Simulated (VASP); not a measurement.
Calculation: revPBE GGA, VASP's PBE PAW potentials (set 64) (plane waves; VASP).

VASP input:

### POSCAR
```
GaS
1
    3.6388840000     0.0000000000     0.0000000000
   -1.8194420000     3.1513660000     0.0000000000
    0.0000000000     0.0000000000    16.2180460000
Ga S
4 4
Direct
  0.3333330000   0.6666670000   0.3264500000
  0.6666670000   0.3333330000   0.6735500000
  0.6666670000   0.3333330000   0.8264500000
  0.3333330000   0.6666670000   0.1735500000
  0.3333330000   0.6666670000   0.8931500000
  0.6666670000   0.3333330000   0.1068500000
  0.6666670000   0.3333330000   0.3931500000
  0.3333330000   0.6666670000   0.6068500000
```

KPOINTS:
```
Automatic mesh
0
Gamma
10 10 2
0 0 0
```

**INCAR**
```
ALGO=Normal
EDIFF=1E-6
EDIFFG=-0.01
ENCUT=300
GGA=RE
IBRION=2
ISIF=3
ISMEAR=0
LASPH=T
LCHARG=F
LMAXMIX=4
LREAL=F
LWAVE=F
NELM=100
NSW=50
PREC=Accurate
SIGMA=0.01
SYSTEM=GaS
```

POTCAR, in this order: Ga_d S (PBE.64 set). Program: vasp_std.

Output

File OUTCAR:
```
 ion  position               nearest neighbor table
   1  0.333  0.667  0.326-   7 2.36   7 2.36   7 2.36   4 2.48
   2  0.667  0.333  0.674-   8 2.36   8 2.36   8 2.36   3 2.48
   3  0.667  0.333  0.826-   5 2.36   5 2.36   5 2.36   2 2.48
   4  0.333  0.667  0.174-   6 2.36   6 2.36   6 2.36   1 2.48
   5  0.333  0.667  0.893-   3 2.36   3 2.36   3 2.36
   6  0.667  0.333  0.107-   4 2.36   4 2.36   4 2.36
   7  0.667  0.333  0.393-   1 2.36   1 2.36   1 2.36
   8  0.333  0.667  0.607-   2 2.36   2 2.36   2 2.36
  LATTYP: Found a hexagonal cell.
 ALAT       =     3.6388840000
 C/A-ratio  =     4.4568735909
 Subroutine PRICEL returns:
 Original cell was already a primitive cell.
 Subroutine GETGRP returns: Found 24 space group operations
The static configuration has the point symmetry D_3d.
 The point group associated with its full space group is D_6h.
The dynamic configuration has the point symmetry D_3d.
 Subroutine INISYM returns: Found 24 space group operations
 Subroutine IBZKPT returns following result:
 Found     28 irreducible k-points:

 Following reciprocal coordinates:
            Coordinates               Weight
  0.000000  0.000000  0.000000      1.000000
  0.100000  0.000000  0.000000      6.000000
  0.200000  0.000000  0.000000      6.000000
  0.300000  0.000000  0.000000      6.000000
  0.400000  0.000000  0.000000      6.000000
  0.500000  0.000000  0.000000      3.000000
  0.100000  0.100000  0.000000      6.000000
  0.200000  0.100000  0.000000     12.000000
  0.300000  0.100000  0.000000     12.000000
  0.400000  0.100000  0.000000     12.000000
  0.200000  0.200000  0.000000      6.000000
  0.300000  0.200000  0.000000     12.000000
  0.400000  0.200000  0.000000      6.000000
  0.300000  0.300000  0.000000      6.000000
  0.000000  0.000000  0.500000      1.000000
  0.100000  0.000000  0.500000      6.000000
  0.200000  0.000000  0.500000      6.000000
  0.300000  0.000000  0.500000      6.000000
  0.400000  0.000000  0.500000      6.000000
  0.500000  0.000000  0.500000      3.000000
  0.100000  0.100000  0.500000      6.000000
  0.200000  0.100000  0.500000     12.000000
  0.300000  0.100000  0.500000     12.000000
  0.400000  0.100000  0.500000     12.000000
  0.200000  0.200000  0.500000      6.000000
  0.300000  0.200000  0.500000     12.000000
  0.400000  0.200000  0.500000      6.000000
  0.300000  0.300000  0.500000      6.000000
   k-points           NKPTS =     28   k-points in BZ     NKDIM =     28   number of bands    NBANDS=     45
   number of dos      NEDOS =    301   number of ions     NIONS =      8
   total plane-waves  NPLWV =  55296
   dimension x,y,z NGX =    24 NGY =   24 NGZ =   96
   dimension x,y,z NGXF=    48 NGYF=   48 NGZF=  192
   ions per type =               4   4
   PREC   = accura    normal or accurate (medium, high low for compatibility)
   ISTART =      0    job   : 0-new  1-cont  2-samecut
   ICHARG =      2    charge: 1-file 2-atom 10-const
   ISPIN  =      1    spin polarized calculation?
   LNONCOLLINEAR =      F non collinear calculations
   LSORBIT =      F    spin-orbit coupling
   INIWAV =      1    electr: 0-lowe 1-rand  2-diag
   ENCUT  =  300.0 eV  22.05 Ry    4.70 a.u.   5.14  5.14 22.90*2*pi/ulx,y,z
   NELM   =    100;   NELMIN=  2; NELMDL= -5     # of ELM steps
   EDIFF  = 0.1E-05   stopping-criterion for ELM
   LREAL  =      F    real-space projection
   NLSPLINE    = F    spline interpolate recip. space projectors
   LMAXMIX     =    4 max onsite mixed and CHGCAR
   VOSKOWN=      0    Vosko Wilk Nusair interpolation
   EDIFFG = -.1E-01   stopping-criterion for IOM
   NSW    =     50    number of steps for IOM
   NBLOCK =      1;   KBLOCK =     50    inner block; outer block
...
```

File OSZICAR:
```
...
DAV:   2    -0.311475722346E+02    0.97922E-02   -0.46719E-02  2995   0.266E+00    0.376E-01
DAV:   3    -0.311435012006E+02    0.40710E-02   -0.84010E-03  3358   0.666E-01    0.133E-01
DAV:   4    -0.311432718712E+02    0.22933E-03   -0.17765E-03  2920   0.254E-01    0.616E-02
DAV:   5    -0.311432213341E+02    0.50537E-04   -0.15569E-04  3642   0.115E-01    0.183E-02
DAV:   6    -0.311432253249E+02   -0.39908E-05   -0.46903E-05  2939   0.617E-02    0.145E-02
DAV:   7    -0.311432272229E+02   -0.18980E-05   -0.65112E-06  2822   0.222E-02    0.973E-03
DAV:   8    -0.311432281354E+02   -0.91248E-06   -0.55172E-06  2541   0.226E-02
  16 F= -.31143228E+02 E0= -.31143228E+02  d E =-.516983E-02
       N       E                     dE             d eps       ncg     rms          rms(c)
DAV:   1    -0.311433189564E+02   -0.91733E-04   -0.22726E-03  3109   0.386E-01    0.580E-02
DAV:   2    -0.311432586687E+02    0.60288E-04   -0.28852E-04  2992   0.211E-01    0.298E-02
DAV:   3    -0.311432337016E+02    0.24967E-04   -0.51878E-05  3352   0.510E-02    0.109E-02
DAV:   4    -0.311432314716E+02    0.22301E-05   -0.10820E-05  2730   0.192E-02    0.492E-03
DAV:   5    -0.311432305873E+02    0.88423E-06   -0.68322E-07  1594   0.953E-03
  17 F= -.31143231E+02 E0= -.31143231E+02  d E =-.517228E-02
       N       E                     dE             d eps       ncg     rms          rms(c)
DAV:   1    -0.311435964130E+02   -0.36494E-03   -0.89676E-03  3235   0.758E-01    0.145E-01
DAV:   2    -0.311434116855E+02    0.18473E-03   -0.10764E-03  3123   0.376E-01    0.587E-02
DAV:   3    -0.311433558418E+02    0.55844E-04   -0.14069E-04  3841   0.712E-02    0.360E-02
DAV:   4    -0.311433336130E+02    0.22229E-04   -0.29794E-05  3358   0.369E-02    0.100E-02
DAV:   5    -0.311433344714E+02   -0.85835E-06   -0.12177E-05  3111   0.201E-02    0.467E-03
DAV:   6    -0.311433345818E+02   -0.11040E-06   -0.48260E-07  1560   0.503E-03
  18 F= -.31143335E+02 E0= -.31143335E+02  d E =-.103994E-03
       N       E                     dE             d eps       ncg     rms          rms(c)
DAV:   1    -0.311435501281E+02   -0.21566E-03   -0.59037E-03  3225   0.617E-01    0.118E-01
DAV:   2    -0.311434285131E+02    0.12161E-03   -0.70521E-04  3111   0.303E-01    0.472E-02
DAV:   3    -0.311433917345E+02    0.36779E-04   -0.92597E-05  3867   0.577E-02    0.288E-02
DAV:   4    -0.311433776698E+02    0.14065E-04   -0.19674E-05  3129   0.298E-02    0.796E-03
DAV:   5    -0.311433784165E+02   -0.74678E-06   -0.81487E-06  2937   0.165E-02
  19 F= -.31143378E+02 E0= -.31143378E+02  d E =-.147829E-03
       N       E                     dE             d eps       ncg     rms          rms(c)
DAV:   1    -0.311440458601E+02   -0.66819E-03   -0.23510E-02  3225   0.123E+00    0.237E-01
DAV:   2    -0.311435653597E+02    0.48050E-03   -0.28152E-03  3131   0.608E-01    0.943E-02
DAV:   3    -0.311434173125E+02    0.14805E-03   -0.36960E-04  3843   0.115E-01    0.575E-02
DAV:   4    -0.311433570065E+02    0.60306E-04   -0.77990E-05  3420   0.596E-02    0.161E-02
DAV:   5    -0.311433581387E+02   -0.11322E-05   -0.31853E-05  3228   0.323E-02    0.761E-03
DAV:   6    -0.311433583430E+02   -0.20427E-06   -0.12578E-06  1629   0.817E-03
  20 F= -.31143358E+02 E0= -.31143358E+02  d E =-.127756E-03
       N       E                     dE             d eps       ncg     rms          rms(c)
DAV:   1    -0.311437204224E+02   -0.36228E-03   -0.11216E-02  3220   0.851E-01    0.162E-01
DAV:   2    -0.311434961751E+02    0.22425E-03   -0.13568E-03  3126   0.419E-01    0.652E-02
DAV:   3    -0.311434233331E+02    0.72842E-04   -0.17685E-04  3831   0.798E-02    0.400E-02
DAV:   4    -0.311433894515E+02    0.33882E-04   -0.36607E-05  3360   0.412E-02    0.110E-02
DAV:   5    -0.311433879550E+02    0.14965E-05   -0.15264E-05  3182   0.226E-02    0.520E-03
DAV:   6    -0.311433878677E+02    0.87255E-07   -0.57361E-07  1525   0.578E-03
  21 F= -.31143388E+02 E0= -.31143388E+02  d E =-.157280E-03
       N       E                     dE             d eps       ncg     rms          rms(c)
DAV:   1    -0.311434263512E+02   -0.38396E-04   -0.14379E-03  3209   0.304E-01    0.579E-02
DAV:   2    -0.311433962097E+02    0.30142E-04   -0.17610E-04  3113   0.152E-01    0.234E-02
DAV:   3    -0.311433875775E+02    0.86322E-05   -0.22980E-05  3772   0.287E-02    0.143E-02
DAV:   4    -0.311433847465E+02    0.28310E-05   -0.44237E-06  2335   0.146E-02    0.372E-03
DAV:   5    -0.311433851397E+02   -0.39326E-06   -0.19847E-06  1631   0.871E-03
  22 F= -.31143385E+02 E0= -.31143385E+02  d E =-.154552E-03
       N       E                     dE             d eps       ncg     rms          rms(c)
DAV:   1    -0.311434738459E+02   -0.89099E-04   -0.21192E-02  3049   0.698E-01    0.550E-02
DAV:   2    -0.311434969715E+02   -0.23126E-04   -0.69201E-04  3717   0.178E-01    0.263E-02
DAV:   3    -0.311434822316E+02    0.14740E-04   -0.32538E-05  3317   0.321E-02    0.156E-02
DAV:   4    -0.311434782444E+02    0.39872E-05   -0.12670E-05  2853   0.187E-02    0.496E-03
DAV:   5    -0.311434784905E+02   -0.24614E-06   -0.27393E-06  2024   0.117E-02
  23 F= -.31143478E+02 E0= -.31143478E+02  d E =-.933508E-04
       N       E                     dE             d eps       ncg     rms          rms(c)
DAV:   1    -0.311435067086E+02   -0.28464E-04   -0.24687E-02  3049   0.754E-01    0.599E-02
DAV:   2    -0.311435333827E+02   -0.26674E-04   -0.80181E-04  3717   0.191E-01    0.283E-02
DAV:   3    -0.311435162601E+02    0.17123E-04   -0.37920E-05  3315   0.346E-02    0.167E-02
DAV:   4    -0.311435117374E+02    0.45228E-05   -0.14708E-05  3008   0.200E-02    0.532E-03
DAV:   5    -0.311435120392E+02   -0.30182E-06   -0.31329E-06  2288   0.124E-02
  24 F= -.31143512E+02 E0= -.31143512E+02  d E =-.126899E-03
       N       E                     dE             d eps       ncg     rms          rms(c)
DAV:   1    -0.311435902392E+02   -0.78502E-04   -0.20753E-03  3055   0.382E-01    0.460E-02
DAV:   2    -0.311435596910E+02    0.30548E-04   -0.23858E-04  3558   0.165E-01    0.203E-02
DAV:   3    -0.311435494145E+02    0.10276E-04   -0.27758E-05  3627   0.463E-02    0.751E-03
DAV:   4    -0.311435478311E+02    0.15834E-05   -0.75896E-06  2458   0.188E-02    0.539E-03
DAV:   5    -0.311435472847E+02    0.54641E-06   -0.96569E-07  1435   0.144E-02
  25 F= -.31143547E+02 E0= -.31143547E+02  d E =-.352456E-04
       N       E                     dE             d eps       ncg     rms          rms(c)
DAV:   1    -0.311436680997E+02   -0.12027E-03   -0.38774E-03  3055   0.523E-01    0.626E-02
DAV:   2    -0.311436110907E+02    0.57009E-04   -0.44652E-04  3566   0.223E-01    0.278E-02
DAV:   3    -0.311435920804E+02    0.19010E-04   -0.51072E-05  3670   0.617E-02    0.108E-02
DAV:   4    -0.311435896451E+02    0.24353E-05   -0.13488E-05  2771   0.240E-02    0.831E-03
DAV:   5    -0.311435886309E+02    0.10143E-05   -0.17373E-06  1579   0.208E-02    0.189E-03
DAV:   6    -0.311435882990E+02    0.33184E-06   -0.73119E-07  1430   0.101E-02
  26 F= -.31143588E+02 E0= -.31143588E+02  d E =-.762598E-04
       N       E                     dE             d eps       ncg     rms          rms(c)
DAV:   1    -0.311439658560E+02   -0.37723E-03   -0.15489E-02  3055   0.104E+00    0.125E-01
DAV:   2    -0.311437321049E+02    0.23375E-03   -0.17809E-03  3545   0.449E-01    0.554E-02
DAV:   3    -0.311436580834E+02    0.74022E-04   -0.20427E-04  3598   0.124E-01    0.209E-02
DAV:   4    -0.311436501954E+02    0.78880E-05   -0.57718E-05  3101   0.507E-02    0.160E-02
DAV:   5    -0.311436478500E+02    0.23454E-05   -0.73908E-06  3087   0.397E-02    0.370E-03
DAV:   6    -0.311436469626E+02    0.88738E-06   -0.22453E-06  1820   0.172E-02
  27 F= -.31143647E+02 E0= -.31143647E+02  d E =-.134923E-03
```

### OUTCAR
```
------------------------ aborting loop because EDIFF is reached ----------------------------------------
  FORCE on cell =-STRESS in cart. coord.  units (eV):
  Direction    XX          YY          ZZ          XY          YZ          ZX
  --------------------------------------------------------------------------------------
  Total       -0.0632715     -0.0632715     -0.0180100      0.0000000      0.0000000     -0.0000000
  in kB       -0.5153271     -0.5153271     -0.1466857      0.0000000      0.0000000     -0.0000000
  external PRESSURE =      -0.3924466 kB  Pullay stress =       0.0000000 kB
  volume of cell :      196.71
      direct lattice vectors                 reciprocal lattice vectors
     3.656132524  0.000000000  0.000000000     0.273513062  0.157912839  0.000000000
    -1.828066262  3.166303660  0.000000000    -0.000000000  0.315825678  0.000000000
    -0.000000000 -0.000000000 16.992652511    -0.000000000 -0.000000000  0.058848964
  FREE ENERGIE OF THE ION-ELECTRON SYSTEM (eV)
  ---------------------------------------------------
  free  energy   TOTEN  =       -31.1436469626 eV

  energy  without entropy=      -31.1436469626  energy(sigma->0) =      -31.14364696

 reached required accuracy - stopping structural energy minimisation
```
(Selected blocks of OUTCAR.)

File CONTCAR:
```
GaS
   1.00000000000000
     3.6561325237620808    0.0000000000000000    0.0000000000000000
    -1.8280662618810404    3.1663036599595835    0.0000000000000000
    -0.0000000000000000   -0.0000000000000000   16.9926525113733575
  Ga              S
     4     4
Direct
     0.3333330000000032    0.6666669999999968    0.3230266832869100
     0.6666669999999968    0.3333330000000032    0.6769733167130896
     0.6666669999999968    0.3333330000000032    0.8230266832869104
     0.3333330000000032    0.6666669999999968    0.1769733167130897
     0.3333330000000032    0.6666669999999968    0.8866238370258459
     0.6666669999999968    0.3333330000000032    0.1133761629741540
     0.6666669999999968    0.3333330000000032    0.3866238370258461
     0.3333330000000032    0.6666669999999968    0.6133761629741541
```

At this cut-off the stress carries a Pulay error, which pulls relaxed volumes low. Energy and stress use the plane-wave basis of the starting cell.

The structure comes from a computed database's GaS entry; how it stands against other phases isn't given here. This run relaxes it. Symmetry was kept, so distortions that lower it aren't found. The run is one of a series of settings (EDIFFG = -0.01, IBRION = 2, ISIF = 3, NSW = 50 against the base run), some of them coarse on purpose.
